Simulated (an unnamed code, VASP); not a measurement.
# SnS2 in two plane-wave programs

Wanted: the spread between two codes on one cell, functional and k mesh. Of the first pair: The structure shown is the start of the unnamed-code relaxation below; VASP solves that cell, so the two are compared at the walk's first step.

Main program and level: unnamed code; plane waves, with VASP 6.6.1 beside it; PBE.

**1. The starting structure**

The cell holds 3 atoms: 1 Sn and 2 S. Cell: a = 3.670 Å, b = 3.670 Å, c = 30.000 Å, α = 90.0°, β = 90.0°, γ = 120.0°. Vacuum lies along c. The height across the vacuum is the one that the program set for its solve, not the one typed.

**2. The unnamed code: relaxation, PBE**

The unnamed code runs on its PAW soft_1 files.

The two programs are compared at the cell with which this relaxation starts, whose forces are those of its first step.

File input.yaml:

```yaml
crystal:
  lattice:
    - [3.67, 0.0, 0.0]
    - [-1.835, 3.17831, 0.0]
    - [0.0, 0.0, 20.0]
  atoms:
    - { symbol: Sn, position: [0.333333, 0.666667, 0.5] }
    - { symbol: S, position: [0.666667, 0.333333, 0.5775] }
    - { symbol: S, position: [0.666667, 0.333333, 0.4225] }
  periodic: [true, true, false]
kpoints:
  mp_grid: { grid: [6, 6, 1] }
hamiltonian:
  xc: pbe
  pseudopotentials: { kind: paw, paw: { folder: soft_1 } }
scf:
  occupations: { method: gaussian, width: 0.1 }
output:
  forces: true
  stress: true
  eigenvalues: true
relax:
  adjacent_minimum: "off"
  f_tol: 0.05
  max_steps: 80
  cell: { stress_2d_tol: 0.02 }
```

Run with:

```console
$ dft run input.yaml --threads 4 --pin off --max-ram 16384MiB --backend cpu --events-out ev --progress --plain --runs-dir out
```

Numbers of over 12 decimals in the logs are rounded to 6 here.

The log of the run:

```text
Warning: crystal.periodic: the lattice vector that does not repeat stood 0.000° off the slab's normal, 20.000 Å along it as the deck builds it. The run solves the slab on a vector along the normal, 30.000 Å long, with every atom where it was (on the deck's vector they left 16.90 Å outside them, and the widest stretch free of ions among them is 1.55 Å). A fractional position that the run reports is one of the run's ce [...]
Warning: the atoms were moved onto the symmetric positions of the space group found under crystal.symmetry.tolerance 1.0e-5 (fractional; no operation is sought that the atoms, as they stand in a round, miss by more than twice it, and no atom is moved by as much as it), and the run uses the moved positions. Before a round's move an operation carried an atom to 4.89e-6 Å from where it should land, the largest such dist [...]
[...]
SCF iter   2: F=—  HF=-7828.688747 eV  |F-HF|=—  |Δ(HF+E_count)|=   5.87e-5  Δρ=1.06e-4  dr2=2.66e-5  ethr=8.58e-7  ⟨swp⟩=2.3  Hψ=176  notcnv=0
SCF iter   3: F=—  HF=-7828.688746 eV  |F-HF|=—  |Δ(HF+E_count)|=   4.87e-7  Δρ=4.19e-5  dr2=1.23e-5  ethr=1.02e-7  ⟨swp⟩=3.3  Hψ=219  notcnv=0
SCF iter   4: F=—  HF=-7828.688744 eV  |F-HF|=—  |Δ(HF+E_count)|=   1.73e-6  Δρ=1.67e-5  dr2=1.75e-6  ethr=4.72e-8  ⟨swp⟩=2.9  Hψ=197  notcnv=0
SCF iter   5: F=-7828.688744 eV  HF=-7828.688744 eV  |F-HF|=3.42e-9  |Δ(HF+E_count)|=   1.71e-7  Δρ=6.48e-6  dr2=8.55e-8  ethr=1.15e-9  ⟨swp⟩=9.7  Hψ=910  notcnv=0
SCF 4 converged in 5 iterations: F = -7828.688744 eV  dr2 = 8.55e-8
relax step   4: F+E_penalty+E_count = -7828.68874413 eV  Δ(F+E_penalty+E_count) = -3.353e-3 eV  max|allowed force component| = 4.491e-2 eV/Å  Δτ_max = 0.0101 Å  P = -0.324 N/m  Ω = 341.600 Å³  energy of the carried Pulay correction = +1.257e-4 eV  fix = [c, alpha, beta]  reactions: c -0.000 N/m  (5 SCF iters, dr2 threshold 3.00e-7 eV, accepted)
[...]
relax step   5: F+E_penalty+E_count = -7828.68948237 eV  Δ(F+E_penalty+E_count) = -7.382e-4 eV  max|allowed force component| = 8.184e-3 eV/Å  Δτ_max = 0.0030 Å  P = -0.054 N/m  Ω = 340.067 Å³  energy of the carried Pulay correction = +1.492e-4 eV  fix = [c, alpha, beta]  reactions: c -0.000 N/m  (5 SCF iters, dr2 threshold 1.53e-7 eV, accepted)
[...]
relax step   6: F+E_penalty+E_count = -7828.68951305 eV  Δ(F+E_penalty+E_count) = -3.068e-5 eV  max|allowed force component| = 1.703e-3 eV/Å  Δτ_max = 0.0006 Å  P = -0.003 N/m  Ω = 339.736 Å³  energy of the carried Pulay correction = +1.543e-4 eV  fix = [c, alpha, beta]  reactions: c -0.000 N/m  (5 SCF iters, dr2 threshold 4.21e-9 eV, accepted)
[...]
relax step   7: F+E_penalty+E_count = -7828.68936915 eV  Δ(F+E_penalty+E_count) = +1.439e-4 eV  max|allowed force component| = 1.741e-3 eV/Å  Δτ_max = 0.0000 Å  P = -0.004 N/m  Ω = 339.736 Å³  fix = [c, alpha, beta]  reactions: c -0.000 N/m  stress off target by 3.67e-3 N/m on what of the cell is left free  SCF on the basis re-selected at this cell (its energy is not comparable with the rows above)  (7 SCF iters)
basis re-selected at this cell: Δ(F+E_penalty+E_count) = +1.439e-4 eV, ΔP = -0.001 N/m vs the last step (what re-selecting the basis moved, of the pressure what is left beyond the Pulay correction that the steps carried, after the strain that the cell walked since its last selection, with what the two solves' SCF thresholds leave and, on support functions, any second-order correction that the steps lacked; it is no m [...]
SCF converged after 7 iterations
Free energy (F): -7828.689369 eV
Harris-Foulkes:  -7828.689369 eV  (|F-HF|=9.09e-13)
Internal energy: -7828.689369 eV  (E = F + TS)
E sigma→0 (E₀):  -7828.689369 eV
Fermi energy:    -6.035925 eV
--- Per-component energies (eV) ---
  E_band       = -461.516120
  E_kinetic    = 377.283731
  E_local      = -34269.040822  (includes V_loc(G=0)·N_el)
  E_nonlocal   = 214.189389
  E_hartree    = 16902.391708
  E_xc         = -301.338191
  E_vxc        = -242.702326  (∫ρ·V_xc dr)
  E_paw        = -5588.714919  (= ΣΔE_a)
  E_vpaw       = -346.029734  (= ΣTr[D̂ρ^β])
  E_aug_tail   = 0.000294  (compensation charges beyond the density's cutoff)
  E_ewald      = 14836.539440
  E_smearing   = -0.000000  (= −TS)
  E_closure    = -0.000000  (closes the sum)
  Σ components = -7828.689369   (vs F -7828.689369, Δ=0.00e0)
--- Forces (eV/Å), atoms counted from 1 ---
  atom   1  Sn    -0.00000000     0.00000000     0.00000000
  atom   2  S     -0.00000000    -0.00000000     0.00174099
  atom   3  S      0.00000000    -0.00000000    -0.00174099
  max |Σ_I F_I| component: 4.75e-17 eV/Å
--- 2D stress c σ (N/m, compression-positive) ---
       -0.003672      -0.000000       0.000000
       -0.000000      -0.003672      -0.000000
        0.000000      -0.000000      -0.000000
  P = ½ c Tr σ = -0.0037 N/m
--- Band table (eV; the first three rows and the last of 7) ---
  k-point 0: bands = ["-27.8525", "-27.8525", "-27.7614", "-27.7417", "-27.7417", "-20.1233", "-18.5126", "-12.3086", "-7.8456", "-7.1926", "-7.1926", "-6.4237", "-6.4237", "-5.3330", "-1.8542", "-1.3910", "-1.3910"]
  k-point 1: bands = ["-27.8589", "-27.8323", "-27.7596", "-27.7491", "-27.7450", "-19.8226", "-18.2839", "-12.3159", "-8.7919", "-7.9861", "-7.6418", "-7.2996", "-6.5953", "-4.5162", "-2.3422", "-0.9271", "-0.8942"]
  k-point 2: bands = ["-27.8743", "-27.7947", "-27.7915", "-27.7515", "-27.7226", "-19.0567", "-17.7589", "-12.9448", "-10.0100", "-9.5584", "-8.3498", "-6.9957", "-6.9024", "-5.0931", "-3.1925", "-1.1243", "-0.6539"]
  k-point 6: bands = ["-27.8364", "-27.8043", "-27.8026", "-27.7743", "-27.7103", "-18.2544", "-17.2979", "-13.4887", "-10.9147", "-9.9385", "-9.5529", "-8.5708", "-6.5707", "-4.8043", "-3.4618", "0.2635", "0.5280"]
--- Relaxed structure (6 steps of the walk, 5 accepted, 1 SCFs on fresh bases) ---
  F+E_penalty+E_count = -7828.68936915 eV   max|allowed force component| = 1.741e-3 eV/Å   (the final SCF, on the basis selected at the relaxed cell)
  cell:  # Å, volume = 339.7359 Å³
    - [3.616136, 0, 0]
    - [-1.808068, 3.131666, 0]
    - [0, 0, 30.0]
  atoms:
    - { symbol: Sn, position: [0.333333, 0.666667, 0.333333] }
    - { symbol: S, position: [0.666667, 0.333333, 0.387185] }
    - { symbol: S, position: [0.666667, 0.333333, 0.279481] }
```

The job ended after 11 s (4 threads of Arm Neoverse V1, shared host; peak memory 0.55 GiB).

Reading the cycles: dr2 is the Hartree energy of the density residual (eV), the measure of convergence; HF is the Harris–Foulkes estimate of the energy, which meets the free energy F at convergence.

**3. VASP: single point, PBE, start cell, pair 1**

The same cell, functional, mesh and smearing now go to VASP, with its own data sets.

Lines of VASP's logs that name or quote its potential files are left out.

File INCAR:

```
SYSTEM = SnS2
PREC = Accurate
ENCUT = 400
EDIFF = 1E-06
NELM = 120
ISMEAR = 0
SIGMA = 0.1
LREAL = .FALSE.
ALGO = Normal
GGA = PE
NBANDS = 19
LORBIT = 11
LWAVE = .FALSE.
LCHARG = .FALSE.
ISIF = 2
LDIPOL = .TRUE.
IDIPOL = 3
DIPOL = 0.5 0.5 0.333
LVHAR = .TRUE.
LASPH = .TRUE.
GGA_COMPAT = .FALSE.
EFERMI = MIDGAP
NELMDL = -8
KPAR = 2
```

File POSCAR:

```
SnS2
1.0
    3.6699980000      0.0000000000      0.0000000000
   -1.8349990000      3.1783120000      0.0000000000
    0.0000000000      0.0000000000     30.0000000000
Sn S
1 2
Direct
    0.3333332285      0.6666664569      0.3333333333
    0.6666666142      0.3333332285      0.3850000000
    0.6666666142      0.3333332285      0.2816666667
```

File KPOINTS:

```
Automatic mesh
0
Gamma
6 6 1
0 0 0
```

The projector-augmented-wave data sets are Sn_d and S (PBE family, release 64).

Run with:

```console
$ mpirun -np 2 vasp_std
```

The log of the run:

```text
[banner, memory and clock lines left out]
running    2 mpi-ranks, on    1 nodes
 distrk:  each k-point on    1 cores,    2 groups
 distr:  one band on    1 cores,    1 groups

 POSCAR found type information on POSCAR SnS
 POSCAR found :  2 types and       3 ions
 LDA part: xc-table for (Slater+PW92), standard interpolation
 POSCAR, INCAR and KPOINTS ok, starting setup
 FFT: planning ... GRIDC
 FFT: planning ... GRID_SOFT
 FFT: planning ... GRID
 WAVECAR not read
 entering main loop
       N       E                     dE             d eps       ncg     rms          rms(c)
DAV:   1     0.169856331819E+03    0.16986E+03   -0.95770E+03   322   0.851E+02
DAV:   2     0.841981623735E+01   -0.16144E+03   -0.15834E+03   366   0.213E+02
DAV:   3    -0.123776606994E+02   -0.20797E+02   -0.20621E+02   334   0.853E+01
DAV:   4    -0.129466600314E+02   -0.56900E+00   -0.56813E+00   398   0.177E+01
DAV:   5    -0.129572014984E+02   -0.10541E-01   -0.10541E-01   402   0.223E+00
DAV:   6    -0.129575752651E+02   -0.37377E-03   -0.37377E-03   400   0.331E-01
DAV:   7    -0.129575789025E+02   -0.36373E-05   -0.36373E-05   408   0.349E-02
DAV:   8    -0.129575790410E+02   -0.13857E-06   -0.13864E-06   323   0.592E-03    0.805E+00
DAV:   9    -0.123040291277E+02    0.65355E+00   -0.15171E+00   403   0.122E+01    0.601E+00
DAV:  10    -0.122828009363E+02    0.21228E-01   -0.50607E-01   317   0.424E+00    0.106E+00
DAV:  11    -0.122710730950E+02    0.11728E-01   -0.77370E-02   356   0.254E+00    0.661E-01
DAV:  12    -0.122714861639E+02   -0.41307E-03   -0.57074E-03   290   0.485E-01    0.143E-01
DAV:  13    -0.122715395992E+02   -0.53435E-04   -0.61623E-04   422   0.237E-01    0.991E-02
DAV:  14    -0.122717085470E+02   -0.16895E-03   -0.14918E-04   299   0.754E-02    0.246E-02
DAV:  15    -0.122717421242E+02   -0.33577E-04   -0.97738E-06   369   0.274E-02    0.187E-02
DAV:  16    -0.122718402443E+02   -0.98120E-04   -0.18208E-05   333   0.258E-02    0.975E-03
DAV:  17    -0.122718423319E+02   -0.20876E-05   -0.71072E-07   275   0.771E-03    0.605E-03
DAV:  18    -0.122718973916E+02   -0.55060E-04   -0.53114E-06   274   0.924E-03    0.547E-03
DAV:  19    -0.122719226160E+02   -0.25224E-04   -0.28374E-06   301   0.487E-03    0.556E-03
DAV:  20    -0.122719280416E+02   -0.54256E-05   -0.43389E-07   283   0.370E-03    0.166E-03
DAV:  21    -0.122719337557E+02   -0.57140E-05   -0.32844E-07   276   0.184E-03    0.180E-03
DAV:  22    -0.122719355944E+02   -0.18387E-05   -0.50372E-08   253   0.105E-03    0.970E-04
DAV:  23    -0.122719365423E+02   -0.94793E-06   -0.29907E-08   231   0.795E-04
   1 F= -.12271937E+02 E0= -.12271937E+02  d E =-.109941E-07
```

Parts of OUTCAR (step 3):

```text
ion  position               nearest neighbor table
   1  0.333  0.667  0.333-   3 2.63   3 2.63   2 2.63   2 2.63   3 2.63   2 2.63
   2  0.667  0.333  0.385-   1 2.63   1 2.63   1 2.63
   3  0.667  0.333  0.282-   1 2.63   1 2.63   1 2.63

  LATTYP: Found a hexagonal cell.
 ALAT       =     3.6699980000
 C/A-ratio  =     8.1743913757

 Subroutine GETGRP returns: Found 12 space group operations
 (whereof  6 operations were pure point group operations)

The static configuration has the point symmetry C_3v.
 The point group associated with its full space group is D_3h.

 Found      7 irreducible k-points:

   k-points           NKPTS =      7   k-points in BZ     NKDIM =      7   number of bands    NBANDS=     19

   dimension x,y,z NGX =    24 NGY =   24 NGZ =  196
   dimension x,y,z NGXF=    48 NGYF=   48 NGZF=  392

   ENCUT  =  400.0 eV  29.40 Ry    5.42 a.u.   5.98  5.98 48.92*2*pi/ulx,y,z

   NELECT =      26.0000    total number of electrons

 k-points in reciprocal lattice and weights: Automatic mesh
   0.00000000  0.00000000  0.00000000       0.028
   0.16666667 -0.00000000  0.00000000       0.167
   0.33333333 -0.00000000  0.00000000       0.167
   0.50000000 -0.00000000  0.00000000       0.083
   0.16666667  0.16666667  0.00000000       0.167
   0.33333333  0.16666667  0.00000000       0.333
   0.33333333  0.33333333  0.00000000       0.056

 dipolmoment           0.000000      0.000000      0.000001 electrons x Angstroem

 average (electrostatic) potential at core
       1-111.3060       2 -94.9536       3 -94.9536

 E-fermi :  -3.8184

 k-point     1 :       0.0000    0.0000    0.0000
  band No.  band energies     occupation
    ...
      9      -5.3467      2.00000
     10      -5.3305      2.00000
     11      -5.3305      2.00000
     12      -4.3957      2.00000
     13      -4.3957      2.00000
     14      -3.4594      0.00000
     15       0.0887      0.00000
     16       0.4633      0.00000
     17       0.4633      0.00000
     18       1.7001      0.00000
    ...

 k-point     2 :       0.1667   -0.0000    0.0000
  band No.  band energies     occupation
    ...
      9      -6.8622      2.00000
     10      -5.7744      2.00000
     11      -5.7687      2.00000
     12      -4.9534      2.00000
     13      -4.5510      2.00000
     14      -2.5395      0.00000
     15      -0.2957      0.00000
     16       1.0325      0.00000
     17       1.0563      0.00000
     18       2.0218      0.00000
    ...

 k-point     3 :       0.3333   -0.0000    0.0000
  band No.  band energies     occupation
    ...
      9      -7.8337      2.00000
     10      -7.3838      2.00000
     11      -6.4713      2.00000
     12      -4.8309      2.00000
     13      -4.5698      2.00000
     14      -2.9893      0.00000
     15      -0.9262      0.00000
     16       0.9627      0.00000
     17       1.5423      0.00000
     18       2.9204      0.00000
    ...

  Total       -0.8743404     -0.8743407      2.9000194      0.0000000      0.0000000      0.0000000
  in kB       -4.0032023     -4.0032036     13.2778537      0.0000000      0.0000000      0.0000000
  external PRESSURE =       1.7571493 kB  Pullay stress =       0.0000000 kB

  energy-cutoff  :      400.00
  volume of cell :      349.93
      direct lattice vectors                 reciprocal lattice vectors
     3.669998000  0.000000000  0.000000000     0.272479713  0.157316211  0.000000000
    -1.834999000  3.178312000  0.000000000     0.000000000  0.314632421  0.000000000
     0.000000000  0.000000000 30.000000000     0.000000000  0.000000000  0.033333333

 POSITION                                       TOTAL-FORCE (eV/Angst)
 -----------------------------------------------------------------------------------
      0.00000      2.11887     10.00000         0.000000      0.000000      0.000000
      1.83500      1.05944     11.55000        -0.000000     -0.000000      0.943956
      1.83500      1.05944      8.45000        -0.000000     -0.000000     -0.943956
 -----------------------------------------------------------------------------------
    total drift:                                0.000000      0.000635     -0.000041

  FREE ENERGIE OF THE ION-ELECTRON SYSTEM (eV)
  ---------------------------------------------------
  free  energy   TOTEN  =       -12.2719365423 eV

  energy  without entropy=      -12.2719365313  energy(sigma->0) =      -12.27193654

 vacuum level on the upper side and lower side of the slab         2.253         2.253

 total charge
# of ion       s       p       d       tot
------------------------------------------
    1        1.035   0.986  10.105  12.125
    2        1.370   2.311   0.000   3.682
    3        1.370   2.311   0.000   3.682
--------------------------------------------------
tot          3.776   5.608  10.105  19.488

[... 3 further parts left out ...]
```

The gap is read on the k-mesh alone, so it is an upper bound where the band edges lie off the mesh.

**4. Differences**

Known differences besides the potentials themselves: the unnamed code cuts the interaction across the vacuum, VASP repeats the sheet with a dipole correction (LDIPOL); the unnamed code takes its cutoff from its data sets, VASP runs at 400 eV. Total energies have different zeros and are not compared.

Forces (eV/Å; atoms numbered as in POSCAR):

| atom | unnamed code x, y, z | VASP x, y, z |
| --- | --- | --- |
| Sn1 | 0.000, 0.000, 0.000 | 0.000, 0.000, 0.000 |
| S2 | 0.000, 0.000, 0.954 | 0.000, 0.000, 0.944 |
| S3 | 0.000, 0.000, -0.954 | 0.000, 0.000, -0.944 |

The forces differ by 4.6 meV/Å r.m.s., which is 1.0 % of the r.m.s. force of 0.445 eV/Å (both taken over all components). Where the cell holds vacuum, a pressure given here is an average over it and none of the material.

**5. The unnamed code: relaxation, PBE**

This run makes the geometry at which the two programs are then compared.

The structure compared here is the end of the unnamed-code relaxation.

This is the run of step 2 again, met here at its other cell.

**6. VASP: single point, PBE, relaxed cell, pair 2**

The same cell, functional, mesh and smearing now go to VASP, with its own data sets.

INCAR is that of step 3.

File POSCAR:

```
SnS2
1.0
    3.6161360097      0.0000000000      0.0000000000
   -1.8080680049      3.1316656479      0.0000000000
    0.0000000000      0.0000000000     30.0000000000
Sn S
1 2
Direct
    0.3333333333      0.6666666667      0.3333333333
    0.6666666667      0.3333333333      0.3871853485
    0.6666666667      0.3333333333      0.2794813181
```

KPOINTS is that of step 3.

Run with:

```console
$ mpirun -np 2 vasp_std
```

The log of the run:

```text
[... set-up lines as in an earlier step ...]
 entering main loop
       N       E                     dE             d eps       ncg     rms          rms(c)
DAV:   1     0.169032656880E+03    0.16903E+03   -0.96339E+03   322   0.865E+02
DAV:   2     0.661623133496E+01   -0.16242E+03   -0.15542E+03   366   0.217E+02
DAV:   3    -0.124599418284E+02   -0.19076E+02   -0.19002E+02   328   0.869E+01
DAV:   4    -0.129766088504E+02   -0.51667E+00   -0.51541E+00   404   0.174E+01
[...]
DAV:  20    -0.123446366201E+02   -0.41813E-05   -0.42246E-08   240   0.115E-03    0.157E-03
DAV:  21    -0.123446412826E+02   -0.46625E-05   -0.11766E-07   271   0.174E-03    0.183E-03
DAV:  22    -0.123446421590E+02   -0.87637E-06   -0.23104E-08   238   0.113E-03
   1 F= -.12344642E+02 E0= -.12344642E+02  d E =-.196306E-08
```

Hardware: 2 MPI ranks of Intel Xeon Platinum 8488C (Sapphire Rapids), shared host.

Parts of OUTCAR (step 6):

```text
  Total       -0.0423164     -0.0423164     -0.0489745      0.0000000      0.0000000      0.0000000
  in kB       -0.1995619     -0.1995619     -0.2309614      0.0000000      0.0000000      0.0000000
  external PRESSURE =      -0.2100284 kB  Pullay stress =       0.0000000 kB

 POSITION                                       TOTAL-FORCE (eV/Angst)
 -----------------------------------------------------------------------------------
     -0.00000      2.08778     10.00000        -0.000000      0.000000     -0.000000
      1.80807      1.04389     11.61556         0.000000      0.000000     -0.007396
      1.80807      1.04389      8.38444         0.000000      0.000000      0.007396
 -----------------------------------------------------------------------------------
    total drift:                               -0.000000     -0.000000     -0.000131

  FREE ENERGIE OF THE ION-ELECTRON SYSTEM (eV)
  ---------------------------------------------------
  free  energy   TOTEN  =       -12.3446421590 eV

  energy  without entropy=      -12.3446421570  energy(sigma->0) =      -12.34464216

[... 1 part as in an earlier step ...]

[... 2 further parts left out ...]
[key lines of the parts left out:]
E-fermi :  -3.7267
```

The run ends at a pressure of -0.02 GPa, with forces up to 0.0074 eV/Å.

(Continued in part 2 of 2.)

[Lines on the potential files, build, host, timing and source positions are cut from VASP's logs without a mark.]

[Logs are printed without paths, hosts, clocks, repeated set-up lines and the standing remarks that a program may print on its own settings, such as how far it seeks lower states.]

[Hosts, paths, dates, database ids (printed as entryN), source tags and the programs' standing remarks are cut or masked in the printed files.]

[VASP runs that did not converge can be left out without a line of their own.]
